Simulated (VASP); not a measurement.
All values below come from PBE GGA, VASP's PBE PAW potentials (set 64) (plane waves; VASP).

A VASP calculation is set up with these files.

POSCAR:
```
Pb27I54
1
    6.9874021515     4.0341772908    23.7733652862
   -6.9874021515     4.0341772908    23.7733652862
    0.0000000000    -8.0683578414    23.7733653297
Pb I
27 54
Direct
  0.0000000000   0.0000000000   0.0000000000
  0.0000000000   0.0000000000   0.3333330000
  0.0000000000   0.0000000000   0.6666670000
  0.0000000000   0.3333330000   0.0000000000
  0.0000000000   0.3333330000   0.3333330000
  0.0000000000   0.3333330000   0.6666670000
  0.0000000000   0.6666670000   0.0000000000
  0.0000000000   0.6666670000   0.3333330000
  0.0000000000   0.6666670000   0.6666670000
  0.3333330000   0.0000000000   0.0000000000
  0.3333330000   0.0000000000   0.3333330000
  0.3333330000   0.0000000000   0.6666670000
  0.3333330000   0.3333330000   0.0000000000
  0.3333330000   0.3333330000   0.3333330000
  0.3333330000   0.3333330000   0.6666670000
  0.3333330000   0.6666670000   0.0000000000
  0.3333330000   0.6666670000   0.3333330000
  0.3333330000   0.6666670000   0.6666670000
  0.6666670000   0.0000000000   0.0000000000
  0.6666670000   0.0000000000   0.3333330000
  0.6666670000   0.0000000000   0.6666670000
  0.6666670000   0.3333330000   0.0000000000
  0.6666670000   0.3333330000   0.3333330000
  0.6666670000   0.3333330000   0.6666670000
  0.6666670000   0.6666670000   0.0000000000
  0.6666670000   0.6666670000   0.3333330000
  0.6666670000   0.6666670000   0.6666670000
  0.2470509015   0.2470509015   0.2470509015
  0.0862820985   0.0862820985   0.0862820985
  0.2470509015   0.2470509015   0.5803839015
  0.0862820985   0.0862820985   0.4196160985
  0.2470509015   0.2470509015   0.9137179015
  0.0862820985   0.0862820985   0.7529490985
  0.2470509015   0.5803839015   0.2470509015
  0.0862820985   0.4196160985   0.0862820985
  0.2470509015   0.5803839015   0.5803839015
  0.0862820985   0.4196160985   0.4196160985
  0.2470509015   0.5803839015   0.9137179015
  0.0862820985   0.4196160985   0.7529490985
  0.2470509015   0.9137179015   0.2470509015
  0.0862820985   0.7529490985   0.0862820985
  0.2470509015   0.9137179015   0.5803839015
  0.0862820985   0.7529490985   0.4196160985
  0.2470509015   0.9137179015   0.9137179015
  0.0862820985   0.7529490985   0.7529490985
  0.5803839015   0.2470509015   0.2470509015
  0.4196160985   0.0862820985   0.0862820985
  0.5803839015   0.2470509015   0.5803839015
  0.4196160985   0.0862820985   0.4196160985
  0.5803839015   0.2470509015   0.9137179015
  0.4196160985   0.0862820985   0.7529490985
  0.5803839015   0.5803839015   0.2470509015
  0.4196160985   0.4196160985   0.0862820985
  0.5803839015   0.5803839015   0.5803839015
  0.4196160985   0.4196160985   0.4196160985
  0.5803839015   0.5803839015   0.9137179015
  0.4196160985   0.4196160985   0.7529490985
  0.5803839015   0.9137179015   0.2470509015
  0.4196160985   0.7529490985   0.0862820985
  0.5803839015   0.9137179015   0.5803839015
  0.4196160985   0.7529490985   0.4196160985
  0.5803839015   0.9137179015   0.9137179015
  0.4196160985   0.7529490985   0.7529490985
  0.9137179015   0.2470509015   0.2470509015
  0.7529490985   0.0862820985   0.0862820985
  0.9137179015   0.2470509015   0.5803839015
  0.7529490985   0.0862820985   0.4196160985
  0.9137179015   0.2470509015   0.9137179015
  0.7529490985   0.0862820985   0.7529490985
  0.9137179015   0.5803839015   0.2470509015
  0.7529490985   0.4196160985   0.0862820985
  0.9137179015   0.5803839015   0.5803839015
  0.7529490985   0.4196160985   0.4196160985
  0.9137179015   0.5803839015   0.9137179015
  0.7529490985   0.4196160985   0.7529490985
  0.9137179015   0.9137179015   0.2470509015
  0.7529490985   0.7529490985   0.0862820985
  0.9137179015   0.9137179015   0.5803839015
  0.7529490985   0.7529490985   0.4196160985
  0.9137179015   0.9137179015   0.9137179015
  0.7529490985   0.7529490985   0.7529490985
```

KPOINTS:
```
Automatic mesh
0
Gamma
1 1 1
0 0 0
```

**INCAR**
```
! general
SYSTEM   =  Pb27I54
PREC     =  Normal
ENCUT    =  400
LREAL    =  Auto
LASPH    =  .TRUE.
SYMPREC  =  1E-4

! electronic loop
EDIFF    =  1E-6
NELM     =  100   ! most electronic steps
NELMIN   =  4
ALGO     =  Fast   ! Davidson, then RMM-DIIS
LMAXMIX  =  4   ! l cut-off of mixed one-centre charges

! smearing
ISMEAR   =  0   ! Gaussian
SIGMA    =  0.05   ! width (eV)

! functional
GGA      =  PE   ! PBE

! output
LWAVE    =  .FALSE.
LCHARG   =  .FALSE.
LORBIT   =  11   ! lm-projected
LVHAR    =  .TRUE.
```

POTCAR, in this order: Pb I (PBE.64 set). Program: vasp_gam. Read from the step before: WAVECAR.

What VASP printed:

**OSZICAR**
```
       N       E                     dE             d eps       ncg     rms          rms(c)
DAV:   1    -0.232577115683E+03   -0.23258E+03   -0.43552E-04   656   0.258E-02    0.426E-02
RMM:   2    -0.232577089819E+03    0.25863E-04   -0.79275E-05   611   0.973E-03    0.164E-02
RMM:   3    -0.232577082021E+03    0.77986E-05   -0.31194E-05   624   0.559E-03    0.815E-03
RMM:   4    -0.232577081015E+03    0.10056E-05   -0.13099E-05   602   0.340E-03    0.498E-03
RMM:   5    -0.232577081244E+03   -0.22880E-06   -0.26462E-06   481   0.178E-03
   1 F= -.23257708E+03 E0= -.23257708E+03  d E =-.328441E-14
```

OUTCAR:
```
------------------------ aborting loop because EDIFF is reached ----------------------------------------
  FORCE on cell =-STRESS in cart. coord.  units (eV):
  Direction    XX          YY          ZZ          XY          YZ          ZX
  --------------------------------------------------------------------------------------
  Total       21.9851176     21.9851161     27.6124139      0.0000000     -0.0000013     -0.0000000
  in kB        8.7604542      8.7604536     11.0027744      0.0000000     -0.0000005     -0.0000000
  external PRESSURE =       9.5078941 kB  Pullay stress =       0.0000000 kB
  volume of cell :     4020.80
      direct lattice vectors                 reciprocal lattice vectors
     6.987402152  4.034177291 23.773365286     0.071557353  0.041313658  0.014021295
    -6.987402152  4.034177291 23.773365286    -0.071557353  0.041313658  0.014021295
     0.000000000 -8.068357841 23.773365330     0.000000000 -0.082627316  0.014021290
 POSITION                                       TOTAL-FORCE (eV/Angst)
 -----------------------------------------------------------------------------------
      0.00000      0.00000      0.00000         0.000000     -0.000000     -0.000000
      0.00000     -2.68945      7.92445         0.000000     -0.000000     -0.000000
      0.00000     -5.37891     15.84892         0.000000     -0.000000     -0.000000
     -2.32913      1.34472      7.92445        -0.000000     -0.000000     -0.000000
     -2.32913     -1.34473     15.84889        -0.000000     -0.000000     -0.000000
     -2.32913     -4.03418     23.77337        -0.000000     -0.000000     -0.000000
     -4.65827      2.68945     15.84892         0.000000     -0.000000     -0.000000
     -4.65827      0.00000     23.77337         0.000000     -0.000000     -0.000000
     -4.65827     -2.68946     31.69784         0.000000     -0.000000     -0.000000
      2.32913      1.34472      7.92445        -0.000000     -0.000000     -0.000000
      2.32913     -1.34473     15.84889        -0.000000     -0.000000     -0.000000
      2.32913     -4.03418     23.77337        -0.000000      0.000000     -0.000000
      0.00000      2.68945     15.84889        -0.000000     -0.000000     -0.000000
      0.00000     -0.00000     23.77334        -0.000000     -0.000000     -0.000000
      0.00000     -2.68946     31.69781        -0.000000     -0.000000     -0.000000
     -2.32914      4.03418     23.77337        -0.000000     -0.000000     -0.000000
     -2.32914      1.34473     31.69781        -0.000000     -0.000000     -0.000000
     -2.32914     -1.34473     39.62228        -0.000000     -0.000000     -0.000000
      4.65827      2.68945     15.84892         0.000000     -0.000000     -0.000000
      4.65827      0.00000     23.77337         0.000000     -0.000000     -0.000000
      4.65827     -2.68946     31.69784        -0.000000     -0.000000     -0.000000
      2.32914      4.03418     23.77337         0.000000      0.000000     -0.000000
      2.32914      1.34473     31.69781         0.000000     -0.000000     -0.000000
      2.32914     -1.34473     39.62228         0.000000     -0.000000     -0.000000
      0.00000      5.37891     31.69784         0.000000      0.000000     -0.000000
      0.00000      2.68946     39.62228        -0.000000     -0.000000     -0.000000
      0.00000     -0.00000     47.54675        -0.000000      0.000000     -0.000000
      0.00000     -0.00000     17.61969         0.000000     -0.000000      0.289946
      0.00000     -0.00000      6.15365         0.000000      0.000000     -0.289946
      0.00000     -2.68945     25.54414         0.000000     -0.000000      0.289946
      0.00000     -2.68946     14.07812         0.000000      0.000000     -0.289946
      0.00000     -5.37891     33.46861         0.000000     -0.000000      0.289946
      0.00000     -5.37891     22.00257         0.000000      0.000000     -0.289946
     -2.32913      1.34472     25.54414         0.000000     -0.000000      0.289946
     -2.32914      1.34473     14.07812         0.000000      0.000000     -0.289946
     -2.32913     -1.34473     33.46859         0.000000     -0.000000      0.289946
     -2.32914     -1.34473     22.00259         0.000000      0.000000     -0.289946
     -2.32913     -4.03418     41.39306         0.000000     -0.000000      0.289946
     -2.32914     -4.03418     29.92704         0.000000      0.000000     -0.289946
     -4.65827      2.68945     33.46861         0.000000     -0.000000      0.289946
     -4.65827      2.68945     22.00257         0.000000      0.000000     -0.289946
     -4.65827      0.00000     41.39306         0.000000     -0.000000      0.289946
     -4.65827     -0.00001     29.92704         0.000000      0.000000     -0.289946
     -4.65827     -2.68946     49.31753         0.000000     -0.000000      0.289946
     -4.65827     -2.68946     37.85148         0.000000      0.000000     -0.289946
      2.32913      1.34472     25.54414         0.000000     -0.000000      0.289946
      2.32914      1.34473     14.07812         0.000000      0.000000     -0.289946
      2.32913     -1.34473     33.46859         0.000000     -0.000000      0.289946
      2.32914     -1.34473     22.00259         0.000000      0.000000     -0.289946
      2.32913     -4.03418     41.39306         0.000000     -0.000000      0.289946
      2.32914     -4.03418     29.92704         0.000000      0.000000     -0.289946
      0.00000      2.68945     33.46859         0.000000     -0.000000      0.289946
      0.00000      2.68946     22.00259         0.000000      0.000000     -0.289946
      0.00000     -0.00000     41.39304         0.000000     -0.000000      0.289946
      0.00000     -0.00000     29.92706         0.000000      0.000000     -0.289946
      0.00000     -2.68946     49.31751         0.000000     -0.000000      0.289946
      0.00000     -2.68945     37.85151         0.000000      0.000000     -0.289946
     -2.32914      4.03418     41.39306         0.000000     -0.000000      0.289946
     -2.32913      4.03418     29.92704         0.000000      0.000000     -0.289946
     -2.32914      1.34473     49.31751         0.000000     -0.000000      0.289946
     -2.32913      1.34472     37.85151         0.000000      0.000000     -0.289946
     -2.32914     -1.34473     57.24198         0.000000     -0.000000      0.289946
     -2.32913     -1.34473     45.77595         0.000000      0.000000     -0.289946
      4.65827      2.68945     33.46861         0.000000     -0.000000      0.289946
      4.65827      2.68945     22.00257         0.000000      0.000000     -0.289946
      4.65827      0.00000     41.39306         0.000000     -0.000000      0.289946
      4.65827     -0.00001     29.92704         0.000000      0.000000     -0.289946
      4.65827     -2.68946     49.31753         0.000000     -0.000000      0.289946
      4.65827     -2.68946     37.85148         0.000000      0.000000     -0.289946
      2.32914      4.03418     41.39306         0.000000     -0.000000      0.289946
      2.32913      4.03418     29.92704         0.000000      0.000000     -0.289946
      2.32914      1.34473     49.31751         0.000000     -0.000000      0.289946
      2.32913      1.34472     37.85151         0.000000      0.000000     -0.289946
      2.32914     -1.34473     57.24198         0.000000     -0.000000      0.289946
      2.32913     -1.34473     45.77595         0.000000      0.000000     -0.289946
      0.00000      5.37890     49.31753         0.000000     -0.000000      0.289946
      0.00000      5.37891     37.85148         0.000000      0.000000     -0.289946
      0.00000      2.68946     57.24198         0.000000     -0.000000      0.289946
      0.00000      2.68945     45.77595         0.000000      0.000000     -0.289946
      0.00000     -0.00000     65.16645         0.000000     -0.000000      0.289946
      0.00000     -0.00000     53.70040         0.000000      0.000000     -0.289946
 -----------------------------------------------------------------------------------
    total drift:                               -0.000000     -0.000000      0.000000
  FREE ENERGIE OF THE ION-ELECTRON SYSTEM (eV)
  ---------------------------------------------------
  free  energy   TOTEN  =      -232.5770812441 eV

  energy  without entropy=     -232.5770812441  energy(sigma->0) =     -232.57708124

 total charge

# of ion       s       p       d       tot
------------------------------------------
    1        1.821   0.900   0.111   2.832
    2        1.821   0.900   0.111   2.832
    3        1.821   0.900   0.111   2.832
...
```
(Selected blocks of OUTCAR.)

The run did not end as a converged relaxation. The supercell is sampled at Γ alone, which is coarse: total energies, pressure and levels can be off, energies of defects by several tenths of an eV.

The cell is a supercell, built from a database entry that may be metastable or hypothetical.
